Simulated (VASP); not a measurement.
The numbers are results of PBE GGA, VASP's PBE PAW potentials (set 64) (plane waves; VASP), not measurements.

VASP input:

INCAR:
```
# general
SYSTEM  = BRh
PREC    = Accurate
ENCUT   = 520
LREAL   = .FALSE.
LASPH   = .TRUE.

# electronic loop
EDIFF   = 1E-6
NELM    = 100
ALGO    = Normal
LMAXMIX = 4

# smearing
ISMEAR  = 1
SIGMA   = 0.1

# functional
GGA     = PE

# ions
ISIF    = 2

# output
LWAVE   = .FALSE.
LCHARG  = .FALSE.
```

**KPOINTS**
```
Automatic mesh
0
Gamma
9 9 7
0 0 0
```

**POSCAR**
```
BRh
3.377070
  1.0000000000   0.0000000000   0.0000000000
 -0.5000000000   0.8660252823   0.0000000000
  0.0000000000   0.0000000000   1.2127909697
B Rh
2 2
Cart
  0.0000000000   0.0000000000   0.0000000000
  0.0000000000   0.0000000000   0.6063954848
  0.5000005000   0.2886748054   0.9095932273
 -0.0000005000   0.5773504769   0.3031977424
```

POTCAR, in this order: B Rh_pv (PBE.64 set). Program: vasp_std.

What VASP printed:

File OSZICAR:
```
       N       E                     dE             d eps       ncg     rms          rms(c)
DAV:   1     0.371698901579E+03    0.37170E+03   -0.22507E+04  2112   0.181E+03
DAV:   2    -0.197133991925E+02   -0.39141E+03   -0.38275E+03  2322   0.517E+02
DAV:   3    -0.320581668787E+02   -0.12345E+02   -0.12155E+02  2426   0.942E+01
DAV:   4    -0.322188261172E+02   -0.16066E+00   -0.16038E+00  2380   0.107E+01
DAV:   5    -0.322212133424E+02   -0.23872E-02   -0.23871E-02  2552   0.121E+00    0.246E+01
DAV:   6    -0.299017783030E+02    0.23194E+01   -0.20349E+01  2346   0.385E+01    0.606E+00
DAV:   7    -0.295025310587E+02    0.39925E+00   -0.26981E+00  2256   0.162E+01    0.528E+00
DAV:   8    -0.294893199979E+02    0.13211E-01   -0.62939E-02  2364   0.211E+00    0.118E+00
DAV:   9    -0.294865941353E+02    0.27259E-02   -0.11681E-02  2388   0.918E-01    0.998E-02
DAV:  10    -0.294865594863E+02    0.34649E-04   -0.51797E-04  2370   0.215E-01    0.238E-02
DAV:  11    -0.294865518164E+02    0.76699E-05   -0.19086E-05  2396   0.476E-02    0.735E-03
DAV:  12    -0.294865502719E+02    0.15445E-05   -0.11447E-06  1408   0.104E-02    0.272E-03
DAV:  13    -0.294865503591E+02   -0.87140E-07   -0.32793E-07  1248   0.603E-03
   1 F= -.29486550E+02 E0= -.29486487E+02  d E =-.190553E-03
```

### OUTCAR
```
------------------------ aborting loop because EDIFF is reached ----------------------------------------
  FORCE on cell =-STRESS in cart. coord.  units (eV):
  Direction    XX          YY          ZZ          XY          YZ          ZX
  --------------------------------------------------------------------------------------
  Total        0.7988720      0.7988718      0.9863896      0.0000000      0.0000000      0.0000000
  in kB       31.6410651     31.6410562     39.0681062      0.0000000      0.0000000      0.0000000
  external PRESSURE =      34.1167425 kB  Pullay stress =       0.0000000 kB
  volume of cell :       40.45
      direct lattice vectors                 reciprocal lattice vectors
     3.377070000  0.000000000  0.000000000     0.296114679  0.170961914  0.000000000
    -1.688535000  2.924628000  0.000000000     0.000000000  0.341923828  0.000000000
     0.000000000  0.000000000  4.095680000     0.000000000  0.000000000  0.244159700
 POSITION                                       TOTAL-FORCE (eV/Angst)
 -----------------------------------------------------------------------------------
      0.00000      0.00000      0.00000        -0.000000      0.000000      0.000000
      0.00000      0.00000      2.04784        -0.000000      0.000000      0.000000
      1.68854      0.97488      3.07176         0.000000     -0.000000     -0.000000
     -0.00000      1.94975      1.02392        -0.000000      0.000000     -0.000000
 -----------------------------------------------------------------------------------
    total drift:                               -0.000000      0.000000      0.000000
  FREE ENERGIE OF THE ION-ELECTRON SYSTEM (eV)
  ---------------------------------------------------
  free  energy   TOTEN  =       -29.4865503591 eV

  energy  without entropy=      -29.4863598062  energy(sigma->0) =      -29.48648684
```
(Selected blocks of OUTCAR.)

The structure comes from a computed database's BRh entry (P6_3/mmc); how it stands against other phases isn't given here. The cell was not relaxed at this level.
